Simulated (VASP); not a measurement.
# Cd: surface energy and work function by face

How do surface energy, work function and relaxation of Cd depend on the face?

Calculated with VASP 6.6.1; r2SCAN; plane waves and PAW (Cd).

### Step 1. The structure

The structure is hexagonal, space group P6_3/mmc (No. 194). The conventional cell has a = 2.980 Å, b = 2.980 Å, c = 5.620 Å, α = 90.00°, β = 90.00°, γ = 120.00°. Cd has 12 Cd at 2.98 to 3.29 Å nearest.

As a file:

```
Cd
1.0
     2.98000    0.00000    0.00000
    -1.49000    2.58076    0.00000
     0.00000    0.00000    5.62028
Cd
2
Direct
  0.00000 0.00000 0.00000
  0.33333 0.66667 0.50000
```

### Step 2. The bulk reference, job relaxation, k-mesh 15×15×7

The bulk crystal is relaxed first, so that the slabs are cut at this functional's lattice.

File INCAR:

```
SYSTEM = Cd
PREC = Accurate
ENCUT = 420
EDIFF = 1E-06
NELM = 120
ISMEAR = 1
SIGMA = 0.15
LREAL = .FALSE.
ALGO = Normal
METAGGA = R2SCAN
LASPH = .TRUE.
NBANDS = 18
LORBIT = 11
LWAVE = .FALSE.
LCHARG = .FALSE.
KPAR = 4
IBRION = 2
NSW = 30
ISIF = 3
EDIFFG = -0.01
POTIM = 0.4
```

File POSCAR:

```
Cd
1.0
    2.9800000000      0.0000000000      0.0000000000
   -1.4900000000      2.5807557033      0.0000000000
    0.0000000000      0.0000000000      5.6202800000
Cd
2
Direct
    0.0000000000      0.0000000000      0.0000000000
    0.3333333333      0.6666666667      0.5000000000
```

File KPOINTS:

```
Automatic mesh
0
Gamma
15 15 7
0 0 0
```

Potentials, in the order of the species: Cd (PBE family, release 64).

Launch:

```sh
$ mpirun -np 4 vasp_std
```

Log:

```text
[banner, memory and clock lines left out]
running    4 mpi-ranks, on    1 nodes
 distrk:  each k-point on    1 cores,    4 groups
 distr:  one band on    1 cores,    1 groups

 POSCAR found type information on POSCAR Cd
 POSCAR found :  1 types and       2 ions
|                                                                             |
|               ----> ADVICE to this user running VASP <----                  |
|                                                                             |
|     You enforced a specific xc type in the INCAR file but a different       |
|     [... a line on the potential file left out ...]
|     I HOPE YOU KNOW WHAT YOU ARE DOING!                                     |
|                                                                             |

 LDA part: xc-table for (None), standard interpolation
 POSCAR, INCAR and KPOINTS ok, starting setup
 FFT: planning ... GRIDC
 FFT: planning ... GRID_SOFT
 FFT: planning ... GRID
 WAVECAR not read
 entering main loop
       N       E                     dE             d eps       ncg     rms          rms(c)
DAV:   1     0.114765285136E+03    0.11477E+03   -0.12301E+04  4016   0.117E+03
DAV:   2    -0.436899777475E+02   -0.15846E+03   -0.15374E+03  3992   0.328E+02
DAV:   3    -0.473602056862E+02   -0.36702E+01   -0.36647E+01  4500   0.590E+01
DAV:   4    -0.473666421428E+02   -0.64365E-02   -0.64360E-02  4306   0.223E+00
DAV:   5    -0.473666671336E+02   -0.24991E-04   -0.24991E-04  4224   0.137E-01    0.479E+00
DAV:   6    -0.401834358721E+02    0.71832E+01   -0.48101E+00  4044   0.287E+01    0.649E+00
DAV:   7    -0.401728119496E+02    0.10624E-01   -0.77763E-02  4084   0.362E+00    0.455E+00
DAV:   8    -0.401956614357E+02   -0.22849E-01   -0.14560E-01  4312   0.431E+00    0.330E-01
DAV:   9    -0.401968394507E+02   -0.11780E-02   -0.70239E-03  4512   0.879E-01    0.197E-01
DAV:  10    -0.401968571868E+02   -0.17736E-04   -0.15768E-03  4066   0.425E-01    0.344E-02
DAV:  11    -0.401968764407E+02   -0.19254E-04   -0.69529E-05  4310   0.706E-02    0.421E-02
DAV:  12    -0.401968692372E+02    0.72035E-05   -0.39542E-05  4470   0.766E-02    0.328E-03
DAV:  13    -0.401968706413E+02   -0.14040E-05   -0.43887E-06  4174   0.230E-02    0.713E-03
DAV:  14    -0.401968699329E+02    0.70832E-06   -0.11212E-06  2038   0.138E-02
   1 F= -.40196870E+02 E0= -.40196854E+02  d E =-.401969E+02
 curvature:   0.00 expect dE= 0.000E+00 dE for cont linesearch  0.000E+00
 trial: gam= 0.00000 g(F)=  0.399E-48 g(S)=  0.235E-02 ort = 0.000E+00 (trialstep = 0.100E+01)
 search vector abs. value=  0.235E-02
 bond charge predicted
       N       E                     dE             d eps       ncg     rms          rms(c)
DAV:   1    -0.402072244164E+02   -0.10354E-01   -0.42849E-01  4046   0.547E+00    0.465E-01
DAV:   2    -0.402009212728E+02    0.63031E-02   -0.44879E-03  4054   0.725E-01    0.268E-01
DAV:   3    -0.401989741191E+02    0.19472E-02   -0.28260E-03  4046   0.553E-01    0.724E-02
DAV:   4    -0.401990265360E+02   -0.52417E-04   -0.33840E-04  4112   0.207E-01    0.631E-02
DAV:   5    -0.401990319136E+02   -0.53776E-05   -0.34806E-06  3384   0.121E-02    0.240E-02
DAV:   6    -0.401990314787E+02    0.43490E-06   -0.40753E-06  3958   0.198E-02
   2 F= -.40199031E+02 E0= -.40198890E+02  d E =-.216155E-02
[...]
3 F= -.40201218E+02 E0= -.40201073E+02  d E =-.434850E-02
[...]
4 F= -.40201561E+02 E0= -.40201435E+02  d E =-.469120E-02
[...]
5 F= -.40202434E+02 E0= -.40202261E+02  d E =-.873144E-03
 trial-energy change:   -0.000873  1 .order   -0.000923   -0.002080    0.000235
 step:   1.2460(harm=  1.2644)  dis= 0.00000  next Energy=   -40.202448 (dE=-0.887E-03)
 bond charge predicted
       N       E                     dE             d eps       ncg     rms          rms(c)
DAV:   1    -0.402031188314E+02   -0.68365E-03   -0.14903E-02  4042   0.139E+00    0.190E-01
DAV:   2    -0.402024916010E+02    0.62723E-03   -0.14512E-03  4068   0.504E-01    0.586E-02
DAV:   3    -0.402024603758E+02    0.31225E-04   -0.73017E-05  4122   0.912E-02    0.488E-02
DAV:   4    -0.402024545980E+02    0.57778E-05   -0.18124E-05  4092   0.382E-02    0.675E-03
DAV:   5    -0.402024545102E+02    0.87782E-07   -0.13900E-06  2680   0.143E-02
   6 F= -.40202455E+02 E0= -.40202287E+02  d E =-.893379E-03
 curvature:  -0.89 expect dE=-0.122E-05 dE for cont linesearch -0.118E-05
 trial: gam= 0.00000 g(F)=  0.825E-51 g(S)=  0.137E-05 ort =-0.529E-04 (trialstep = 0.137E+01)
 search vector abs. value=  0.137E-05
 reached required accuracy - stopping structural energy minimisation
```

Wall time 2 min (4 MPI ranks of Intel Xeon 6975P-C (Granite Rapids), shared host); peak memory 0.68 GiB.

The logs omit lines about the potential files and the build; timing stands in the text.

OUTCAR, selected parts (step 2):

```text
ion  position               nearest neighbor table
   1  0.000  0.000  0.000-   2 3.29   2 3.29   2 3.29   2 3.29   2 3.29   2 3.29
   2  0.333  0.667  0.500-   1 3.29   1 3.29   1 3.29   1 3.29   1 3.29   1 3.29

  LATTYP: Found a hexagonal cell.
 ALAT       =     2.9800000000
 C/A-ratio  =     1.8860000000

 Subroutine GETGRP returns: Found 24 space group operations
 (whereof 12 operations were pure point group operations)

The static configuration has the point symmetry D_3h.
 The point group associated with its full space group is D_6h.

 Found    108 irreducible k-points:

   k-points           NKPTS =    108   k-points in BZ     NKDIM =    108   number of bands    NBANDS=     18

   dimension x,y,z NGX =    20 NGY =   20 NGZ =   40
   dimension x,y,z NGXF=    40 NGYF=   40 NGZF=   80

   ENCUT  =  420.0 eV  30.87 Ry    5.56 a.u.   4.98  4.98  9.39*2*pi/ulx,y,z

   NELECT =      24.0000    total number of electrons

 k-points in reciprocal lattice and weights: Automatic mesh
   0.00000000  0.00000000  0.00000000       0.001
   0.06666667  0.00000000  0.00000000       0.004
   0.13333333  0.00000000  0.00000000       0.004
   0.20000000  0.00000000  0.00000000       0.004
   0.26666667  0.00000000  0.00000000       0.004
   0.33333333 -0.00000000  0.00000000       0.004
   0.40000000  0.00000000  0.00000000       0.004
   0.46666667  0.00000000  0.00000000       0.004
   0.06666667  0.06666667  0.00000000       0.004
[...]
0.33333333  0.26666667  0.42857143       0.015
   0.33333333  0.33333333  0.42857143       0.003

 average (electrostatic) potential at core
       1 -45.0173       2 -45.0173

 E-fermi :   2.9286

 k-point     1 :       0.0000    0.0000    0.0000
  band No.  band energies     occupation
    ...
      9      -6.2438      2.00000
     10      -6.0509      2.00000
     11      -6.0509      2.00000
     12      -0.6750      2.00000
     13      -0.2670      2.00000
     14      12.9658      0.00000
     15      17.5064      0.00000
     16      18.2073      0.00000
     17      18.9646      0.00000
     18      18.9646      0.00000

 k-point     2 :       0.0667    0.0000    0.0000
  band No.  band energies     occupation
    ...
      9      -6.1467      2.00000
     10      -6.1126      2.00000
     11      -6.0513      2.00000
     12      -0.6058      2.00000
     13      -0.0860      2.00000
     14      13.1219      0.00000
     15      16.7057      0.00000
     16      17.5260      0.00000
     17      17.9416      0.00000
     18      18.0731      0.00000

 k-point     3 :       0.1333    0.0000    0.0000
  band No.  band energies     occupation
    ...
      9      -6.2569      2.00000
     10      -6.0544      2.00000
     11      -5.8207      2.00000
     12      -0.3865      2.00000
     13       0.4282      2.00000
     14      13.5730      0.00000
     15      14.0270      0.00000
     16      16.5043      0.00000
     17      17.3977      0.00000
     18      17.5344      0.00000

  Total       -0.0026664     -0.0026664     -0.0075238      0.0000000     -0.0000000     -0.0000000
  in kB       -0.0978748     -0.0978748     -0.2761689      0.0000000     -0.0000000     -0.0000000
  external PRESSURE =      -0.1573062 kB  Pullay stress =       0.0000000 kB

  energy-cutoff  :      420.00
  volume of cell :       43.65
      direct lattice vectors                 reciprocal lattice vectors
     2.959009322 -0.000000000  0.000000000     0.337950946  0.195116070  0.000000000
    -1.479504661  2.562577243  0.000000000     0.000000000  0.390232140 -0.000000000
    -0.000000000  0.000000000  5.756367888    -0.000000000 -0.000000000  0.173720655

 POSITION                                       TOTAL-FORCE (eV/Angst)
 -----------------------------------------------------------------------------------
      0.00000      0.00000      0.00000        -0.000000     -0.000000     -0.000000
     -0.00000      1.70838      2.87818         0.000000      0.000000      0.000000
 -----------------------------------------------------------------------------------
    total drift:                               -0.000000      0.000000     -0.000000

  FREE ENERGIE OF THE ION-ELECTRON SYSTEM (eV)
  ---------------------------------------------------
  free  energy   TOTEN  =       -40.2024545102 eV

  energy  without entropy=      -40.2019533294  energy(sigma->0) =      -40.20228745

 reached required accuracy - stopping structural energy minimisation

 total charge
# of ion       s       p       d       tot
------------------------------------------
    1        0.522   0.321   9.487  10.330
    2        0.522   0.321   9.487  10.330
--------------------------------------------------
tot          1.044   0.642  18.974  20.661

[... 3 further parts left out ...]
```

The PAW data sets were made with PBE, which is usual practice but a small mismatch for other functionals. The run keeps the 24 symmetry operations of its start, so it cannot find a distortion of lower symmetry.

Step by step:

```
step  energy less that of the first step (eV)  largest force (eV/Å)  pressure (GPa)  volume (Å³)
   1                                   0.0000                0.0000           -0.02        43.22
   2                                  -0.0022                0.0000            0.14        43.21
   3                                  -0.0043                0.0000            0.76        43.17
   4                                  -0.0047                0.0000            0.56        43.18
   5                                  -0.0056                0.0000           -0.06        43.71
   6                                  -0.0056                0.0000           -0.02        43.65
```

```
conventional cell, symmetrised  before  after  change
                         a (Å)   2.980  2.959  -0.7 %
                         b (Å)   2.980  2.959  -0.7 %
                         c (Å)   5.620  5.756  +2.4 %
              volume (Å³/atom)   21.61  21.82  +1.0 %
```

Final coordinates:

```xyz
2
Lattice="2.9590 0.0000 0.0000 -1.4795 2.5626 0.0000 0.0000 0.0000 5.7564" Properties=species:S:1:pos:R:3 pbc="T T T"
Cd    0.0000    0.0000    0.0000
Cd    0.0000    1.7084    2.8782
```

This step gave:

| Quantity | Value |
| --- | --- |
| electronic cycles | 45 |
| electrons | 24 |
| free energy (TOTEN) | -40.20 eV |
| energy at zero smearing | -40.20 eV |
| Fermi energy | 2.929 eV |
| metallic | yes |

The run ended after 6 ionic steps, 0.006 eV below its first step, once forces and stress met EDIFFG = -0.01.

Energy at zero smearing: -40.20229 eV.

### Step 3. The bulk reference, job self-consistent run, k-mesh 18×18×8

File INCAR:

```
SYSTEM = Cd
PREC = Normal
ENCUT = 320
EDIFF = 1E-06
NELM = 120
ISMEAR = 1
SIGMA = 0.15
LREAL = .FALSE.
ALGO = Normal
METAGGA = R2SCAN
LASPH = .TRUE.
NBANDS = 18
LORBIT = 11
LWAVE = .FALSE.
LCHARG = .FALSE.
KPAR = 4
```

File POSCAR:

```
Cd
1.0
    2.9590093216      0.0000000000      0.0000000000
   -1.4795046608      2.5625772425      0.0000000000
    0.0000000000      0.0000000000      5.7563678875
Cd
2
Direct
    0.0000000000      0.0000000000      0.0000000000
    0.3333333333      0.6666666667      0.5000000000
```

File KPOINTS:

```
Automatic mesh
0
Gamma
18 18 8
0 0 0
```

Launch:

```sh
$ mpirun -np 4 vasp_std
```

Log:

```text
[banner, memory and clock lines left out]
running    4 mpi-ranks, on    1 nodes
 distrk:  each k-point on    1 cores,    4 groups
 distr:  one band on    1 cores,    1 groups

 POSCAR found type information on POSCAR Cd
 POSCAR found :  1 types and       2 ions
 [... a notice as in an earlier step ...]

 LDA part: xc-table for (None), standard interpolation
 POSCAR, INCAR and KPOINTS ok, starting setup
 FFT: planning ... GRIDC
 FFT: planning ... GRID_SOFT
 FFT: planning ... GRID
 WAVECAR not read
 entering main loop
       N       E                     dE             d eps       ncg     rms          rms(c)
DAV:   1     0.849310126090E+02    0.84931E+02   -0.10603E+04  7036   0.938E+02
DAV:   2    -0.446390324644E+02   -0.12957E+03   -0.12645E+03  6896   0.291E+02
DAV:   3    -0.473671244524E+02   -0.27281E+01   -0.27236E+01  7590   0.491E+01
DAV:   4    -0.473712813479E+02   -0.41569E-02   -0.41567E-02  7260   0.167E+00
DAV:   5    -0.473712980498E+02   -0.16702E-04   -0.16702E-04  7290   0.108E-01    0.474E+00
DAV:   6    -0.401956685101E+02    0.71756E+01   -0.46834E+00  6924   0.277E+01    0.680E+00
DAV:   7    -0.401838321180E+02    0.11836E-01   -0.63637E-02  6986   0.310E+00    0.498E+00
DAV:   8    -0.402031358475E+02   -0.19304E-01   -0.16397E-01  7278   0.450E+00    0.368E-01
DAV:   9    -0.402031483441E+02   -0.12497E-04   -0.70490E-03  7570   0.942E-01    0.187E-01
DAV:  10    -0.402031994829E+02   -0.51139E-04   -0.17916E-03  7076   0.443E-01    0.389E-02
DAV:  11    -0.402032047282E+02   -0.52453E-05   -0.80007E-05  7372   0.854E-02    0.396E-02
DAV:  12    -0.402031991533E+02    0.55749E-05   -0.39135E-05  7502   0.731E-02    0.252E-03
DAV:  13    -0.402032004933E+02   -0.13400E-05   -0.30868E-06  6000   0.189E-02    0.663E-03
DAV:  14    -0.402032000371E+02    0.45626E-06   -0.78749E-07  3488   0.113E-02
   1 F= -.40203200E+02 E0= -.40203190E+02  d E =-.300931E-04
```

It took 26 s on 4 MPI ranks; peak memory 0.62 GiB; 1.7 min of CPU time.

OUTCAR, selected parts (step 3):

```text
  LATTYP: Found a hexagonal cell.
 ALAT       =     2.9590093216
 C/A-ratio  =     1.9453699742

 Found    185 irreducible k-points:

   k-points           NKPTS =    185   k-points in BZ     NKDIM =    185   number of bands    NBANDS=     18

   dimension x,y,z NGX =    14 NGY =   14 NGZ =   28
   dimension x,y,z NGXF=    28 NGYF=   28 NGZF=   56

   ENCUT  =  320.0 eV  23.52 Ry    4.85 a.u.   4.32  4.32  8.40*2*pi/ulx,y,z

   NELECT =      24.0000    total number of electrons

 E-fermi :   2.9066

 k-point     1 :       0.0000    0.0000    0.0000
  band No.  band energies     occupation
    ...
      9      -6.2368      2.00000
     10      -6.0270      2.00000
     11      -6.0270      2.00000
     12      -0.6733      2.00000
     13      -0.2679      2.00000
     14      12.9591      0.00000
     15      17.5206      0.00000
     16      18.2101      0.00000
     17      18.9640      0.00000
     18      18.9643      0.00000

 k-point     2 :       0.0556   -0.0000    0.0000
  band No.  band energies     occupation
    ...
      9      -6.1772      2.00000
     10      -6.0707      2.00000
     11      -6.0272      2.00000
     12      -0.6256      2.00000
     13      -0.1414      2.00000
     14      13.0679      0.00000
     15      17.1253      0.00000
     16      17.5444      0.00000
     17      18.1665      0.00000
     18      18.1783      0.00000

  Total        0.1222412      0.1222412      0.1348063     -0.0000000      0.0000000      0.0000000
  in kB        4.4870038      4.4870038      4.9482185     -0.0000000      0.0000000      0.0000000
  external PRESSURE =       4.6407420 kB  Pullay stress =       0.0000000 kB

  energy-cutoff  :      320.00
  volume of cell :       43.65
      direct lattice vectors                 reciprocal lattice vectors
     2.959009322  0.000000000  0.000000000     0.337950946  0.195116070  0.000000000
    -1.479504661  2.562577243  0.000000000     0.000000000  0.390232140  0.000000000
     0.000000000  0.000000000  5.756367887     0.000000000  0.000000000  0.173720655

 POSITION                                       TOTAL-FORCE (eV/Angst)
 -----------------------------------------------------------------------------------
      0.00000      0.00000      0.00000         0.000000      0.000000      0.000000
     -0.00000      1.70838      2.87818        -0.000000     -0.000000      0.000000
 -----------------------------------------------------------------------------------
    total drift:                               -0.000000      0.000000     -0.000000

  FREE ENERGIE OF THE ION-ELECTRON SYSTEM (eV)
  ---------------------------------------------------
  free  energy   TOTEN  =       -40.2032000371 eV

  energy  without entropy=      -40.2031699440  energy(sigma->0) =      -40.20319001

 total charge
# of ion       s       p       d       tot
------------------------------------------
    1        0.523   0.322   9.466  10.311
    2        0.523   0.322   9.466  10.311
--------------------------------------------------
tot          1.046   0.644  18.931  20.621

[... 2 parts as in an earlier step ...]

[... 7 further parts left out ...]
```

Numbers from this step:

```yaml
electronic_cycles: 14
fermi_energy: 2.907 eV
```

Energy at zero smearing: -40.20319 eV.

The run ends at a pressure of 0.46 GPa.

[end of part 1 of 5]

[Lines on the potential files, build, host, timing and source positions are cut from VASP's logs without a mark.]

[Logs are printed without paths, hosts, clocks, repeated set-up lines and the standing remarks that a program may print on its own settings, such as how far it seeks lower states.]

[Hosts, paths, dates, database ids (printed as entryN), source tags and the programs' standing remarks are cut or masked in the printed files.]

[Runs that stopped without an error message from VASP are left out.]

[In band tables of VASP the shares of atoms and orbitals are scaled to a sum of 1 inside the atoms' spheres.]
